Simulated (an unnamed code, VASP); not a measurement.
# HfO2 in two plane-wave programs

Wanted: the spread between two codes on one cell, functional and k mesh. Of the first pair: The structure shown is the start of the unnamed-code relaxation below; VASP solves that cell, so the two are compared at the walk's first step.

Main program and level: unnamed code; plane waves, with VASP 6.6.1 beside it; PBE.

## (1) Starting point

The cell holds 36 atoms: 12 Hf and 24 O. Cell: a = 7.722 Å, b = 7.722 Å, c = 7.722 Å, α = 90.0°, β = 90.0°, γ = 90.0°.

## (2) the unnamed code: relaxation, PBE

The unnamed code runs on its PAW soft_1 files.

The two programs are compared at the cell with which this relaxation starts, whose forces are those of its first step.

The input, input.yaml:

```yaml
crystal:
  lattice:
    - [7.7221528152, 0.0, 0.0]
    - [0.0, 7.7221528152, 0.0]
    - [0.0, 0.0, 7.7221528152]
  atoms:
    - { symbol: Hf, position: [0.550026, 0.108667, 0.137219] }
    - { symbol: Hf, position: [0.596265, 0.851596, 0.615587] }
    - { symbol: Hf, position: [0.177689, 0.972609, 0.904793] }
    - { symbol: Hf, position: [0.164609, 0.359451, 0.157075] }
    - { symbol: Hf, position: [0.880066, 0.25582, 0.817806] }
    - { symbol: Hf, position: [0.629847, 0.418573, 0.42159] }
    - { symbol: Hf, position: [0.466191, 0.442189, 0.866412] }
    - { symbol: Hf, position: [0.840875, 0.683827, 0.006272] }
    - { symbol: Hf, position: [0.313331, 0.743013, 0.27277] }
    - { symbol: Hf, position: [0.296021, 0.126973, 0.522686] }
    - { symbol: Hf, position: [0.00531, 0.662121, 0.555186] }
    - { symbol: Hf, position: [0.9239, 0.997923, 0.284403] }
    - { symbol: O, position: [0.481995, 0.643988, 0.46981] }
    - { symbol: O, position: [0.004636, 0.132096, 0.03913] }
    - { symbol: O, position: [0.343456, 0.559617, 0.071152] }
    - { symbol: O, position: [0.735877, 0.050939, 0.727473] }
    - { symbol: O, position: [0.733231, 0.912693, 0.103238] }
    - { symbol: O, position: [0.994628, 0.460533, 0.962862] }
    - { symbol: O, position: [0.838624, 0.451669, 0.613534] }
    - { symbol: O, position: [0.741422, 0.19458, 0.319655] }
    - { symbol: O, position: [0.662624, 0.298726, 0.969202] }
    - { symbol: O, position: [0.058121, 0.807754, 0.135244] }
    - { symbol: O, position: [0.416047, 0.29163, 0.29484] }
    - { symbol: O, position: [0.818603, 0.827293, 0.469899] }
    - { symbol: O, position: [0.10254, 0.185248, 0.349737] }
    - { symbol: O, position: [0.013266, 0.774647, 0.798676] }
    - { symbol: O, position: [0.152917, 0.87298, 0.453801] }
    - { symbol: O, position: [0.75173, 0.560773, 0.228965] }
    - { symbol: O, position: [0.476396, 0.971101, 0.391106] }
    - { symbol: O, position: [0.628091, 0.657287, 0.820587] }
    - { symbol: O, position: [0.330495, 0.231442, 0.976842] }
    - { symbol: O, position: [0.369638, 0.918844, 0.081057] }
    - { symbol: O, position: [0.14256, 0.54086, 0.363187] }
    - { symbol: O, position: [0.370674, 0.945469, 0.720032] }
    - { symbol: O, position: [0.107604, 0.164959, 0.713094] }
    - { symbol: O, position: [0.463012, 0.32331, 0.628182] }
  symmetry: { detect: false }
kpoints:
  mp_grid: { grid: [2, 2, 2] }
scf:
  occupations: { method: fermi_dirac, width: 0.05 }
hamiltonian:
  xc: pbe
  pseudopotentials: { kind: paw, paw: { folder: soft_1 } }
output:
  forces: true
  stress: true
relax:
  f_tol: 0.04
  max_steps: 150
  escape_saddle: false
  cell: { stress_tol: 0.4, fix: [] }
```

The run is started by

```sh
> dft run input.yaml --threads 4 --pin off --max-ram 16384MiB --backend cpu --events-out ev --progress --plain --runs-dir out
```

Numbers of over 12 decimals in the logs are rounded to 6 here.

Output:

```text
Engine: dft, aarch64-unknown-linux-gnu
Pseudopotentials: kind: paw
Pseudopotential: Hf, paw, valence charge 26, recommended cutoff 420 eV (normal), soft_1/Hf.paw
Pseudopotential: O, paw, valence charge 6, recommended cutoff 420 eV (normal), soft_1/O.paw
Functional definition: PBE
  parameter kappa = 0.804
  parameter beta = 0.066725
  exchange = pbe_x(kappa = kappa, mu = beta*pi^2/3)
  correlation = pbe_c(beta = beta)
Crystal: 36 atoms, lattice volume = 460.485 Å³
Basis set: ecut = 420 eV, 9045 PW (Γ), exchange–correlation on 108×108×108 points (8 copies of the dense FFT grid, shifted against one another)
Bands: 274, of which v1, the nominal top of the filled ones, is band 228 counted from 1 (227 counted from 0)
Symmetry: 1 space group operations
k-points: 8
Non-local potential: Hf, projectors of the file, l = 0: 3, l = 1: 2, l = 2: 2, l = 3: 3
Non-local potential: O, projectors of the file, l = 0: 2, l = 1: 2, l = 2: 1
PAW form: soft (Blöchl's): semilocal exchange-correlation on the pseudo side does not see the compensation charge
PAW one-centre angular grid: Hf, 590 points (default); XC on 64 Gauss nodes
PAW one-centre angular grid: O, 110 points (default); XC on 64 Gauss nodes
Initial density: superposition of atomic densities (chi_scale 0.1, normalization cell, long waves kept (reshape's long-wave potential 0.08 eV rms))
Initial wavefunctions: pseudopotential atomic-orbital guess
Functional: x = pbe(κ = 0.804, μ = 0.219515), c = pbe(β = 0.066725)
SCF iter   1: F=—  HF=-202353.223261 eV  |F-HF|=—  |Δ(HF+E_count)|=         —  Δρ=8.48e-2  dr2=2.82e1  ethr=3.10e-3  ⟨swp⟩=5.9  Hψ=6625  notcnv=0  defer=109
preconditioner: auto → Resta (q_TF=auto, 2.724 Å⁻¹)  ε∞=4.7  [insulator: Δε(μ)=2.606 eV  Ē_g=18.765 eV  σ=0.050 eV  W_gap=1.00  n_scr=170 (ndim 8)  ℏωp=36.0 eV  f_vac=0.037  D(μ)=0.00/eV (n_scr^D=0)  ε∞_Penn≈4.7]
SCF iter   2: F=—  HF=-202346.953386 eV  |F-HF|=—  |Δ(HF+E_count)|=    6.27e0  Δρ=4.03e-2  dr2=7.49e0  ethr=3.10e-3  ⟨swp⟩=2.2  Hψ=4326  notcnv=0  defer=311
SCF iter   3: F=—  HF=-202345.181644 eV  |F-HF|=—  |Δ(HF+E_count)|=    1.77e0  Δρ=2.31e-2  dr2=2.30e0  ethr=1.64e-3  ⟨swp⟩=2.6  Hψ=3401  notcnv=0  defer=311
SCF iter   4: F=—  HF=-202344.660704 eV  |F-HF|=—  |Δ(HF+E_count)|=   5.21e-1  Δρ=7.35e-3  dr2=2.08e-1  ethr=5.05e-4  ⟨swp⟩=3.0  Hψ=4413  notcnv=0  defer=320
SCF iter   5: F=—  HF=-202344.790389 eV  |F-HF|=—  |Δ(HF+E_count)|=   1.30e-1  Δρ=6.26e-3  dr2=1.63e-1  ethr=4.55e-5  ⟨swp⟩=2.0  Hψ=3720  notcnv=0  defer=320
SCF iter   6: F=—  HF=-202344.760082 eV  |F-HF|=—  |Δ(HF+E_count)|=   3.03e-2  Δρ=1.24e-3  dr2=8.95e-3  ethr=3.57e-5  ⟨swp⟩=2.0  Hψ=3810  notcnv=0  defer=320
SCF iter   7: F=—  HF=-202344.768415 eV  |F-HF|=—  |Δ(HF+E_count)|=   8.33e-3  Δρ=8.51e-4  dr2=3.13e-3  ethr=1.96e-6  ⟨swp⟩=2.0  Hψ=3704  notcnv=0  defer=320
SCF iter   8: F=—  HF=-202344.769412 eV  |F-HF|=—  |Δ(HF+E_count)|=   9.97e-4  Δρ=2.95e-4  dr2=4.57e-4  ethr=6.87e-7  ⟨swp⟩=2.0  Hψ=3704  notcnv=0  defer=320
SCF iter   9: F=—  HF=-202344.769589 eV  |F-HF|=—  |Δ(HF+E_count)|=   1.77e-4  Δρ=1.06e-4  dr2=8.00e-5  ethr=1.00e-7  ⟨swp⟩=2.0  Hψ=3696  notcnv=0  defer=320
SCF iter  10: F=—  HF=-202344.770640 eV  |F-HF|=—  |Δ(HF+E_count)|=   1.05e-3  Δρ=1.12e-4  dr2=5.42e-5  ethr=1.75e-8  ⟨swp⟩=2.1  Hψ=3681  notcnv=0  defer=320
SCF iter  11: F=—  HF=-202344.770641 eV  |F-HF|=—  |Δ(HF+E_count)|=   1.26e-6  Δρ=3.02e-5  dr2=5.07e-6  ethr=1.19e-8  ⟨swp⟩=2.0  Hψ=3696  notcnv=0  defer=320
SCF iter  12: F=—  HF=-202344.770648 eV  |F-HF|=—  |Δ(HF+E_count)|=   7.47e-6  Δρ=1.71e-5  dr2=1.42e-6  ethr=1.11e-9  ⟨swp⟩=2.4  Hψ=3692  notcnv=0  defer=320
SCF iter  13: F=—  HF=-202344.770649 eV  |F-HF|=—  |Δ(HF+E_count)|=   7.02e-7  Δρ=8.23e-6  dr2=2.97e-7  ethr=3.10e-10  ⟨swp⟩=2.2  Hψ=3500  notcnv=0  defer=320
SCF iter  14: F=-202344.770649 eV  HF=-202344.770649 eV  |F-HF|=3.07e-8  |Δ(HF+E_count)|=   1.25e-7  Δρ=3.78e-6  dr2=5.46e-8  ethr=2.19e-11  ⟨swp⟩=7.4  Hψ=10290  notcnv=0
SCF 1 converged in 14 iterations: F = -202344.770649 eV  dr2 = 5.46e-8
  greatest PAW one-centre occupation: 0.999 electrons in one spin orbital (limit 2), on the Hf atom at site 1 (counted from 0), in its partial waves of l = 0
relax step   1: F+E_penalty+E_count = -202344.77064910 eV  Δ(F+E_penalty+E_count) = +0.000e0 eV  max|allowed force component| = 1.463e0 eV/Å  Δτ_max = 0.0000 Å  P = -3.067 GPa  Ω = 460.485 Å³  (14 SCF iters, dr2 threshold 1.00e-7 eV, accepted)
[...]
relax step   5: F+E_penalty+E_count = -202345.85892330 eV  Δ(F+E_penalty+E_count) = -1.017e-3 eV  max|allowed force component| = 8.435e-3 eV/Å  Δτ_max = 0.0085 Å  P = -0.004 GPa  Ω = 457.708 Å³  energy of the carried Pulay correction = +7.415e-3 eV  (7 SCF iters, dr2 threshold 1.38e-7 eV, accepted)
[...]
relax step   6: F+E_penalty+E_count = -202345.85182421 eV  Δ(F+E_penalty+E_count) = +7.099e-3 eV  max|allowed force component| = 7.174e-3 eV/Å  Δτ_max = 0.0000 Å  P = -0.017 GPa  Ω = 457.708 Å³  stress off target by 1.21e-1 GPa  SCF on the basis re-selected at this cell (its energy is not comparable with the rows above)  (4 SCF iters)
basis re-selected at this cell: Δ(F+E_penalty+E_count) = +7.099e-3 eV, ΔP = -0.013 GPa vs the last step (what re-selecting the basis moved, of the pressure what is left beyond the Pulay correction that the steps carried, after the strain that the cell walked since its last selection, with what the two solves' SCF thresholds leave and, on support functions, any second-order correction that the steps lacked; it is no m [...]
SCF converged after 4 iterations
Free energy (F): -202345.851824 eV
Harris-Foulkes:  -202345.851824 eV  (|F-HF|=1.37e-7)
Internal energy: -202345.851824 eV  (E = F + TS)
E sigma→0 (E₀):  -202345.851824 eV
Fermi energy:    13.382601 eV
--- Per-component energies (eV) ---
  E_band       = -1294.223804
  E_kinetic    = 8896.535672
  E_local      = -95516.967890  (includes V_loc(G=0)·N_el)
  E_nonlocal   = 2022.103098
  E_hartree    = 45170.629506
  E_xc         = -4909.606798
  E_vxc        = -5240.954777  (∫ρ·V_xc dr)
  E_paw        = -96302.601234  (= ΣΔE_a)
  E_vpaw       = -1796.223853  (= ΣTr[D̂ρ^β])
  E_aug_tail   = 0.019272  (compensation charges beyond the density's cutoff)
  E_ewald      = -61705.963449
  E_smearing   = -0.000000  (= −TS)
  E_closure    = -0.000000  (closes the sum)
  Σ components = -202345.851824   (vs F -202345.851824, Δ=0.00e0)
--- Forces (eV/Å), atoms counted from 1 ---
  atom   1  Hf     0.00364200     0.00032695     0.00029971
  atom   2  Hf    -0.00648355     0.00300846    -0.00038605
  atom   3  Hf    -0.00054818    -0.00112425    -0.00269029
  atom   4  Hf    -0.00550262     0.00330230     0.00178474
  atom   5  Hf     0.00348562    -0.00192853    -0.00066211
  atom   6  Hf    -0.00258690    -0.00214056    -0.00717514
  atom   7  Hf    -0.00266054    -0.00108993     0.00228028
  atom   8  Hf    -0.00054853     0.00042610     0.00323090
  atom   9  Hf     0.00595846    -0.00341341     0.00007671
  atom  10  Hf     0.00072414    -0.00167823     0.00366880
  atom  11  Hf     0.00560471     0.00256723    -0.00074083
  atom  12  Hf     0.00037082    -0.00201879     0.00018759
  atom  13  O      0.00052072     0.00267986    -0.00361644
  atom  14  O      0.00111582     0.00358048    -0.00059519
  atom  15  O     -0.00194706    -0.00078410    -0.00100853
  atom  16  O      0.00196997     0.00009483     0.00129448
  atom  17  O     -0.00134177    -0.00200199     0.00114512
  atom  18  O      0.00174301    -0.00654417     0.00273860
  atom  19  O     -0.00046536    -0.00484177     0.00016223
  atom  20  O      0.00228186     0.00131858     0.00017902
  atom  21  O     -0.00395853     0.00144582    -0.00359348
  atom  22  O     -0.00000091     0.00309604    -0.00147184
  atom  23  O     -0.00009157    -0.00148727     0.00422075
  atom  24  O      0.00115346    -0.00138694     0.00008170
[...]
atom  29  O     -0.00342649    -0.00274401    -0.00355424
  atom  30  O      0.00173971     0.00393300    -0.00121879
  atom  31  O      0.00607975    -0.00369559    -0.00442263
  atom  32  O     -0.00109317     0.00146752     0.00214356
  atom  33  O     -0.00159867     0.00181852     0.00040515
  atom  34  O     -0.00240277     0.00386359     0.00162342
  atom  35  O      0.00407543    -0.00081173    -0.00180615
  atom  36  O      0.00219222     0.00118915     0.00540162
  max |Σ_I F_I| component: 3.43e-5 eV/Å
--- Stress (GPa, compression-positive) ---
        0.069704      -0.081449      -0.010358
       -0.081449      -0.013381       0.014297
       -0.010358       0.014297      -0.108585
  P = ⅓ Tr σ = -0.0174 GPa (-0.174 kbar)
--- Relaxed structure (5 steps of the walk, 5 accepted, 1 SCFs on fresh bases) ---
  F+E_penalty+E_count = -202345.85182421 eV   max|allowed force component| = 7.174e-3 eV/Å   (the final SCF, on the basis selected at the relaxed cell)
  cell:  # Å, volume = 457.7080 Å³
    - [7.817089, -0.109970, -0.00166203]
    - [-0.109970, 7.706543, 0.010469]
    - [-0.00166203, 0.010469, 7.599270]
  atoms:
    - { symbol: Hf, position: [0.548304, 0.102023, 0.146392] }
    - { symbol: Hf, position: [0.593396, 0.856075, 0.626311] }
    - { symbol: Hf, position: [0.178401, 0.968841, 0.908833] }
    - { symbol: Hf, position: [0.158886, 0.363260, 0.146335] }
    - { symbol: Hf, position: [0.883413, 0.249550, 0.805087] }
    - { symbol: Hf, position: [0.635525, 0.421253, 0.416310] }
    - { symbol: Hf, position: [0.480870, 0.435900, 0.882079] }
    - { symbol: Hf, position: [0.841260, 0.684293, 0.015097] }
    - { symbol: Hf, position: [0.318016, 0.742338, 0.284948] }
    - { symbol: Hf, position: [0.298337, 0.136674, 0.522358] }
    - { symbol: Hf, position: [-0.00413787, 0.669690, 0.549036] }
    - { symbol: Hf, position: [0.928408, 1.003645, 0.284824] }
    - { symbol: O, position: [0.489023, 0.642381, 0.463510] }
    - { symbol: O, position: [0.00394585, 0.136522, 0.034286] }
    - { symbol: O, position: [0.338696, 0.559091, 0.071522] }
    - { symbol: O, position: [0.738263, 0.052895, 0.715759] }
    - { symbol: O, position: [0.733159, 0.917133, 0.107393] }
    - { symbol: O, position: [0.987787, 0.463258, 0.967878] }
    - { symbol: O, position: [0.839978, 0.442380, 0.605557] }
    - { symbol: O, position: [0.743597, 0.188554, 0.323830] }
    - { symbol: O, position: [0.663711, 0.289593, 0.968785] }
    - { symbol: O, position: [0.051863, 0.814943, 0.124051] }
    - { symbol: O, position: [0.424867, 0.290655, 0.307100] }
    - { symbol: O, position: [0.813118, 0.816354, 0.462699] }
    - { symbol: O, position: [0.104918, 0.195434, 0.350638] }
    - { symbol: O, position: [0.027565, 0.771507, 0.787934] }
    - { symbol: O, position: [0.146480, 0.878425, 0.444564] }
    - { symbol: O, position: [0.738572, 0.552956, 0.215899] }
    - { symbol: O, position: [0.472911, 0.969102, 0.397005] }
    - { symbol: O, position: [0.636764, 0.663263, 0.825825] }
    - { symbol: O, position: [0.330308, 0.227171, 0.986518] }
    - { symbol: O, position: [0.371847, 0.910178, 0.080604] }
    - { symbol: O, position: [0.138269, 0.546483, 0.359767] }
    - { symbol: O, position: [0.370932, 0.950760, 0.720667] }
    - { symbol: O, position: [0.105722, 0.154701, 0.710526] }
    - { symbol: O, position: [0.449344, 0.333917, 0.643175] }
```

The job ended after 2.4 min (4 threads of Arm Neoverse V1, shared host; peak memory 2.7 GiB).

Reading the cycles: dr2 is the Hartree energy of the density residual (eV), the measure of convergence; HF is the Harris–Foulkes estimate of the energy, which meets the free energy F at convergence.

## (3) VASP: single point, PBE, start cell, pair 1

The same cell, functional, mesh and smearing now go to VASP, with its own data sets.

Lines of VASP's logs that name or quote its potential files are left out.

The input, INCAR:

```
SYSTEM = HfO2
PREC = Accurate
ENCUT = 520
EDIFF = 1E-06
NELM = 120
ISMEAR = -1
SIGMA = 0.05
LREAL = Auto
ALGO = Normal
GGA = PE
NBANDS = 160
LASPH = .TRUE.
LORBIT = 11
LWAVE = .FALSE.
LCHARG = .FALSE.
ISIF = 2
GGA_COMPAT = .FALSE.
EFERMI = MIDGAP
KPAR = 4
```

The input, POSCAR:

```
HfO2
1.0
    7.7221530000      0.0000000000      0.0000000000
    0.0000000000      7.7221530000      0.0000000000
    0.0000000000      0.0000000000      7.7221530000
Hf O
12 24
Direct
    0.5500260096      0.1086669741      0.1372189854
    0.5962649277      0.8515959215      0.6155870002
    0.1776890460      0.9726089343      0.9047930027
    0.1646090151      0.3594510495      0.1570749764
    0.8800659609      0.2558199766      0.8178059927
    0.6298470129      0.4185730327      0.4215899374
    0.4661909703      0.4421889854      0.8664119968
    0.8408749477      0.6838270363      0.0062719555
    0.3133310101      0.7430129913      0.2727700422
    0.2960209413      0.1269730087      0.5226859659
    0.0053100476      0.6621210432      0.5551859695
    0.9238999797      0.9979229886      0.2844029379
    0.4819949825      0.6439880173      0.4698100387
    0.0046360128      0.1320959323      0.0391300198
    0.3434560284      0.5596169876      0.0711520479
    0.7358770281      0.0509390322      0.7274730247
    0.7332310044      0.9126930016      0.1032380477
    0.9946279231      0.4605329628      0.9628620412
    0.8386240210      0.4516689840      0.6135339458
    0.7414219843      0.1945799313      0.3196550237
    0.6626240117      0.2987260159      0.9692019829
    0.0581209670      0.8077540033      0.1352440181
    0.4160470532      0.2916299379      0.2948400530
    0.8186029207      0.8272929842      0.4698990036
    0.1025400559      0.1852479483      0.3497370487
    0.0132659894      0.7746470447      0.7986759651
    0.1529169391      0.8729799837      0.4538010319
    0.7517299903      0.5607730124      0.2289650309
    0.4763960258      0.9711009352      0.3911059519
    0.6280910259      0.6572870286      0.8205869529
    0.3304950057      0.2314419308      0.9768419507
    0.3696379753      0.9188440063      0.0810570575
    0.1425599829      0.5408600425      0.3631870542
    0.3706739558      0.9454689644      0.7200319652
    0.1076040581      0.1649590470      0.7130940037
    0.4630119346      0.3233099629      0.6281819332
```

The input, KPOINTS:

```
Automatic mesh
0
Gamma
2 2 2
0 0 0
```

The projector-augmented-wave data sets are Hf_pv and O (PBE family, release 64).

The run is started by

```sh
> mpirun -np 4 vasp_std
```

Output:

```text
[banner, memory and clock lines left out]
running    4 mpi-ranks, on    1 nodes
[...]
LDA part: xc-table for (Slater+PW92), standard interpolation
 POSCAR, INCAR and KPOINTS ok, starting setup
[...]
entering main loop
       N       E                     dE             d eps       ncg     rms          rms(c)
DAV:   1     0.186165495037E+04    0.18617E+04   -0.14847E+05  2560   0.163E+03
DAV:   2    -0.284143288613E+03   -0.21458E+04   -0.20781E+04  3136   0.433E+02
DAV:   3    -0.426182227660E+03   -0.14204E+03   -0.14118E+03  2936   0.101E+02
DAV:   4    -0.429199024348E+03   -0.30168E+01   -0.30045E+01  3072   0.153E+01
[...]
DAV:  16    -0.360439235565E+03   -0.70387E-05   -0.19491E-05  2688   0.116E-02    0.853E-03
DAV:  17    -0.360439237017E+03   -0.14523E-05   -0.34210E-06  2408   0.547E-03    0.106E-02
DAV:  18    -0.360439237314E+03   -0.29612E-06   -0.99844E-07  1872   0.282E-03
   1 F= -.36043924E+03 E0= -.36043924E+03  d E =-.294541E-12
```

Parts of OUTCAR (step 3):

```text
  Total      -11.3419452    -16.2967878    -21.9107666     -8.0350961      2.0744449     -2.4933824
  in kB      -39.4623478    -56.7018707    -76.2347443    -27.9567350      7.2176744     -8.6752953
  external PRESSURE =     -57.4663209 kB  Pullay stress =       0.0000000 kB

 POSITION                                       TOTAL-FORCE (eV/Angst)
 -----------------------------------------------------------------------------------
      4.24739      0.83914      1.05963        -0.403553      0.014404      0.249563
      4.60445      6.57615      4.75366         0.066251      0.843719      0.913953
      1.37214      7.51063      6.98695         0.080515     -0.201682      0.171079
      1.27114      2.77574      1.21296        -0.059934     -0.283754     -0.477465
      6.79600      1.97548      6.31522        -0.119477     -0.936439     -1.023478
      4.86378      3.23229      3.25558         0.769860      0.600662     -1.086286
      3.60000      3.41465      6.69057         1.207116     -1.017267      0.588710
      6.49337      5.28062      0.04843        -0.220156     -0.446986      1.522697
      2.41959      5.73766      2.10637         0.173411      0.445203      0.768212
      2.28592      0.98051      4.03626        -0.055308      0.282531     -0.252221
      0.04101      5.11300      4.28723        -1.059378      1.099090     -0.352105
      7.13450      7.70611      2.19620         0.492535     -0.039232      0.061781
      3.72204      4.97297      3.62794         0.041296     -0.205956     -0.420325
      0.03580      1.02006      0.30217        -0.055797      0.364358     -0.263947
[...]
-----------------------------------------------------------------------------------
    total drift:                                0.000279     -0.002607     -0.007612

  FREE ENERGIE OF THE ION-ELECTRON SYSTEM (eV)
  ---------------------------------------------------
  free  energy   TOTEN  =      -360.4392373136 eV

  energy  without entropy=     -360.4392373136  energy(sigma->0) =     -360.43923731

[... 3 further parts left out ...]
[key lines of the parts left out:]
E-fermi :   4.3112
```

The run ends at a pressure of -5.75 GPa, with forces up to 1.7 eV/Å.

## (4) Side by side

Known differences besides the potentials themselves: the data sets hold 456 valence electrons in the unnamed code (on its PAW soft_1 files) and 264 in VASP; the cutoff is 420 eV in the unnamed code and 520 eV in VASP (PREC = Accurate, projectors in real space). Total energies have different zeros and are not compared.

Forces on 7 of the 36 atoms, those with the largest forces and the largest differences (eV/Å; atoms numbered as in POSCAR):

```csv
atom,"unnamed code x, y, z","VASP x, y, z"
Hf2,"0.092, 0.801, 0.991","0.066, 0.844, 0.914"
Hf5,"-0.143, -0.903, -1.121","-0.119, -0.936, -1.023"
Hf6,"0.825, 0.631, -1.044","0.770, 0.601, -1.086"
Hf7,"1.174, -0.926, 0.494","1.207, -1.017, 0.589"
Hf8,"-0.290, -0.486, 1.463","-0.220, -0.447, 1.523"
Hf11,"-1.042, 1.003, -0.279","-1.059, 1.099, -0.352"
O21,"-1.092, 0.793, -0.078","-1.115, 0.761, -0.149"
```

The forces differ by 44 meV/Å r.m.s., which is 9.4 % of the r.m.s. force of 0.467 eV/Å (both taken over all components).

## (5) the unnamed code: relaxation, PBE

This run makes the geometry at which the two programs are then compared. The cell compared in this pair holds 457.71 Å³, against 460.48 Å³ for the pair before.

The structure compared here is the end of the unnamed-code relaxation.

This is the run of step 2 again, met here at its other cell.

(Part 1 of 2 ends here.)

[Lines on the potential files, build, host, timing and source positions are cut from VASP's logs without a mark.]

[Logs are printed without paths, hosts, clocks, repeated set-up lines and the standing remarks that a program may print on its own settings, such as how far it seeks lower states.]

[Hosts, paths, dates, database ids (printed as entryN), source tags and the programs' standing remarks are cut or masked in the printed files.]

[VASP runs that did not converge can be left out without a line of their own.]
